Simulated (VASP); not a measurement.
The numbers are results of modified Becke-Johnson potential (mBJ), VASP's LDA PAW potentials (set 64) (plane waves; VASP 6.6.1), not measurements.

The input files of a VASP run:

File KPOINTS_OPT:
```
k-points along high-symmetry lines
15
Line-mode
Reciprocal
  0.000000   0.000000   0.000000 ! GAMMA
  0.500000   0.500000   0.000000 ! S

  0.000000   0.000000   0.000000 ! GAMMA
  0.000000   0.000000   0.500000 ! Z

  0.000000   0.000000   0.000000 ! GAMMA
  0.500000   0.000000   0.000000 ! X

  0.000000   0.000000   0.000000 ! GAMMA
  0.000000   0.500000   0.000000 ! Y

  0.000000   0.000000   0.000000 ! GAMMA
  0.500000   0.000000   0.500000 ! U

  0.000000   0.000000   0.000000 ! GAMMA
  0.000000   0.500000   0.500000 ! T

  0.500000   0.500000   0.000000 ! S
  0.500000   0.500000   0.500000 ! R

  0.000000   0.000000   0.500000 ! Z
  0.500000   0.500000   0.500000 ! R
```

### POSCAR
```
Sn
4.4792230
  0.9999999391   0.0000000000   0.0000000000
  0.0000000000   0.9999999391   0.0000000000
  0.0000000000   0.0000000000   1.4699505656
Sn
4
Cartesian
  0.0000000000   0.0000000000   0.0000000000
  0.4999999696   0.0000000000   0.3674876414
  0.4999999696   0.4999999696   0.7349752828
  0.0000000000   0.4999999696   1.1024629242
```

KPOINTS:
```
Regular mesh
0
G
  5 5 4
```

**INCAR**
```
! general
SYSTEM  = Sn
PREC    = Accurate
ENCUT   = 400
LREAL   = .FALSE.
LASPH   = .TRUE.

! electronic loop
EDIFF   = 1E-6   ! SCF stop (eV)
NELM    = 200   ! most electronic steps
ALGO    = Normal   ! blocked Davidson
LMAXMIX = 4
LMIXTAU = .TRUE.

! smearing
ISMEAR  = 0
SIGMA   = 0.05   ! width (eV)

! functional
METAGGA = MBJ

! ions
ISIF    = 0

! output
LWAVE   = .FALSE.
LCHARG  = .FALSE.
LORBIT  = 11
```

POTCAR, in this order: Sn_d (LDA.64 set). Program: vasp_std. Read from the step before: WAVECAR.

Output

**OSZICAR**
```
       N       E                     dE             d eps       ncg     rms          rms(c)
DAV:   1    -0.316769715580E+03   -0.31677E+03   -0.33286E+00  1599   0.212E+01    0.175E+00
DAV:   2    -0.317000468278E+03   -0.23075E+00   -0.16327E+00  1190   0.771E+00    0.227E+00
DAV:   3    -0.316889023548E+03    0.11144E+00   -0.10159E-01  1830   0.172E+00    0.223E+00
DAV:   4    -0.316017327572E+03    0.87170E+00   -0.74281E-01  1353   0.719E+00    0.661E-01
DAV:   5    -0.315909403422E+03    0.10792E+00   -0.58558E-01  1299   0.597E+00    0.532E-01
DAV:   6    -0.315524341222E+03    0.38506E+00   -0.18632E-01  1207   0.390E+00    0.441E-01
DAV:   7    -0.315560675708E+03   -0.36334E-01   -0.71780E-03  1224   0.739E-01    0.327E-01
DAV:   8    -0.315554119028E+03    0.65567E-02   -0.43652E-04  1806   0.120E-01    0.300E-01
DAV:   9    -0.315555829649E+03   -0.17106E-02   -0.42100E-03  1430   0.679E-01    0.178E-01
DAV:  10    -0.315537857326E+03    0.17972E-01   -0.68187E-04  1438   0.213E-01    0.152E-01
DAV:  11    -0.315537834217E+03    0.23110E-04   -0.25193E-04  1194   0.980E-02    0.162E-01
DAV:  12    -0.315542291226E+03   -0.44570E-02   -0.48618E-04  1352   0.204E-01    0.131E-01
DAV:  13    -0.315541165246E+03    0.11260E-02   -0.19263E-03  1334   0.422E-01    0.210E-02
DAV:  14    -0.315548133251E+03   -0.69680E-02   -0.22550E-04  1398   0.119E-01    0.189E-02
DAV:  15    -0.315544853146E+03    0.32801E-02   -0.40497E-05  1445   0.738E-02    0.139E-02
DAV:  16    -0.315546030910E+03   -0.11778E-02   -0.23909E-05   931   0.220E-02    0.843E-03
DAV:  17    -0.315549080397E+03   -0.30495E-02   -0.15746E-05  1059   0.225E-02    0.743E-03
DAV:  18    -0.315551051312E+03   -0.19709E-02   -0.28213E-06  1081   0.123E-02    0.562E-03
DAV:  19    -0.315552044466E+03   -0.99315E-03   -0.35004E-07   615   0.539E-03    0.407E-03
DAV:  20    -0.315552682784E+03   -0.63832E-03   -0.79077E-08   603   0.316E-03    0.341E-03
DAV:  21    -0.315555251275E+03   -0.25685E-02   -0.20887E-06   614   0.196E-02    0.306E-03
DAV:  22    -0.315554759096E+03    0.49218E-03   -0.32132E-07   603   0.667E-03    0.145E-03
DAV:  23    -0.315554576639E+03    0.18246E-03   -0.14574E-07   603   0.301E-03    0.551E-04
DAV:  24    -0.315554415781E+03    0.16086E-03   -0.51448E-08   598   0.120E-03    0.323E-04
DAV:  25    -0.315554468929E+03   -0.53148E-04   -0.13693E-08   600   0.710E-04    0.318E-04
DAV:  26    -0.315554404372E+03    0.64557E-04   -0.17023E-08   600   0.974E-04    0.251E-04
DAV:  27    -0.315554390187E+03    0.14184E-04   -0.12007E-08   600   0.111E-03    0.105E-04
DAV:  28    -0.315554414830E+03   -0.24643E-04   -0.45700E-09   600   0.633E-04    0.562E-05
DAV:  29    -0.315554431770E+03   -0.16939E-04   -0.94961E-10   600   0.281E-04    0.272E-05
DAV:  30    -0.315554427244E+03    0.45258E-05   -0.49114E-10   600   0.219E-04    0.265E-05
DAV:  31    -0.315554426811E+03    0.43298E-06   -0.24100E-10   600   0.133E-04
   1 F= -.31555443E+03 E0= -.31555414E+03  d E =-.566301E-03
       N       E                     dE             ncg
       N       E                     dE             ncg
       N       E                     dE             ncg
       N       E                     dE             ncg
       N       E                     dE             ncg
       N       E                     dE             ncg
       N       E                     dE             ncg
```

### OUTCAR
```
------------------------ aborting loop because EDIFF is reached ----------------------------------------
  volume of cell :      132.10
      direct lattice vectors                 reciprocal lattice vectors
     4.479222727  0.000000000  0.000000000     0.223253020  0.000000000  0.000000000
     0.000000000  4.479222727  0.000000000     0.000000000  0.223253020  0.000000000
     0.000000000  0.000000000  6.584236382     0.000000000  0.000000000  0.151877901
 POSITION                                       TOTAL-FORCE (eV/Angst)
 -----------------------------------------------------------------------------------
      0.00000      0.00000      0.00000        -0.000000      0.000000      0.000000
      2.23961      0.00000      1.64606         0.000000      0.000000      0.000000
      2.23961      2.23961      3.29212         0.000000     -0.000000      0.000000
      0.00000      2.23961      4.93818         0.000000     -0.000000      0.000000
 -----------------------------------------------------------------------------------
    total drift:                                0.000000      0.000000      0.000000
  FREE ENERGIE OF THE ION-ELECTRON SYSTEM (eV)
  ---------------------------------------------------
  free  energy   TOTEN  =      -315.5544268107 eV

  energy  without entropy=     -315.5538605100  energy(sigma->0) =     -315.55414366

     CMBJ =    1.0000

     CMBJA=   -0.0120

     CMBJB=    1.0230

     CMBJE=    0.5000

    CMBJ =    1.1996

 total charge

# of ion       s       p       d       tot
------------------------------------------
    1        1.043   1.296   9.966  12.305
    2        1.043   1.296   9.966  12.305
    3        1.043   1.296   9.966  12.305
    4        1.043   1.296   9.966  12.305
--------------------------------------------------
tot          4.171   5.184  39.864  49.218
```
(Selected blocks of OUTCAR.)

File OUTCAR:
```
 val. band max:        6.1960538074   @ k =   0.0000   0.0000   0.0000

 cond. band min:       6.7246971965   @ k =   0.4000   0.0000   0.5000


 Fermi energy:         6.1960916255

 k-point     1 :       0.0000    0.0000    0.0000
  band No.  band energies     occupation
      1     -16.3351      2.00000
      2     -16.3351      2.00000
      3     -16.2757      2.00000
      4     -16.2757      2.00000
      5     -16.2537      2.00000
      6     -16.1773      2.00000
      7     -16.1770      2.00000
      8     -16.1770      2.00000
      9     -16.1670      2.00000
     10     -16.0053      2.00000
     11     -16.0053      2.00000
     12     -15.9169      2.00000
     13     -15.9169      2.00000
     14     -15.8902      2.00000
     15     -15.8730      2.00000
     16     -15.8730      2.00000
     17     -15.8460      2.00000
     18     -15.8371      2.00000
     19     -15.7885      2.00000
     20     -15.7885      2.00000
     21      -4.6654      2.00000
     22      -1.5543      2.00000
     23      -1.5543      2.00000
     24       3.6618      2.00000
     25       3.6618      2.00000
     26       5.9134      2.00000
     27       6.0855      1.99825
     28       6.1961      1.00090
     29       6.1961      1.00085
     30       7.3484      0.00000
     31       7.3484      0.00000
     32       8.2705      0.00000
     33       8.2705      0.00000

 k-point     2 :       0.2000    0.0000    0.0000
  band No.  band energies     occupation
      1     -16.3456      2.00000
      2     -16.3342      2.00000
      3     -16.2922      2.00000
      4     -16.2665      2.00000
      5     -16.2644      2.00000
      6     -16.1766      2.00000
      7     -16.1607      2.00000
      8     -16.1415      2.00000
      9     -16.1207      2.00000
     10     -16.0168      2.00000
     11     -15.9993      2.00000
     12     -15.9744      2.00000
     13     -15.9172      2.00000
     14     -15.9059      2.00000
     15     -15.8924      2.00000
...
```

mBJ is a potential without an energy functional, so only the levels count. The band edges printed by VASP don't bound a gap here: bands 28 and 29 meet at the Fermi level at Γ, each half filled, so the gap is zero. Unless said otherwise, spin-orbit coupling is left out, though it shifts the bands of the heavy elements here.

The compound is Sn in the diamond structure, grey tin, stable below 13 °C. This cell is a bulk one without a surface, compressed equally along both in-plane axes (4.479 Å, against 4.588 Å in the unstrained starting cell), as in a film on a substrate of smaller lattice constant.
